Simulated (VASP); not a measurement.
Given:

```xyz
1
Lattice="-2.6700 2.6700 2.6700 2.6700 -2.6700 2.6700 2.6700 2.6700 -2.6700" Properties=species:S:1:pos:R:3 pbc="T T T"
K      0.0000     0.0000     0.0000
```

Level of theory: r2SCAN meta-GGA, VASP's PBE PAW potentials (set 64) (plane waves; VASP). Numerical set-up: 530 eV cut-off, 9×9×9 Γ-centred mesh, first-order Methfessel-Paxton smearing of 0.10 eV, potentials K_sv.

Finite-difference elastic constants of metals are sensitive to mesh and smearing; in a metal as soft as K, the small difference C11 − C12, and with it the shear and Young's moduli, can be off by a large fraction. Only this one mesh and smearing were run.

Problem. Give the elastic stiffness tensor with the ions relaxed (GPa, in the frame of the cell).

Solution. 
```
     xx   yy   zz   yz   xz   xy
--  ---  ---  ---  ---  ---  ---
xx  3.8  3.4  3.4  0.0  0.0  0.0
yy  3.4  3.8  3.4  0.0  0.0  0.0
zz  3.4  3.4  3.8  0.0  0.0  0.0
yz  0.0  0.0  0.0  3.2  0.0  0.0
xz  0.0  0.0  0.0  0.0  3.2  0.0
xy  0.0  0.0  0.0  0.0  0.0  3.2
```

Problem. Predict the Hill bulk modulus, Hill shear modulus, Young's modulus, Poisson's ratio.

Solution. 
```json
{
 "hill_bulk_modulus": "3.5 GPa",
 "hill_shear_modulus": "1.2 GPa",
 "Young's modulus": "3.3 GPa",
 "Poisson's ratio": "0.342"
}
```

The compound is K in the bcc structure. It was relaxed first.
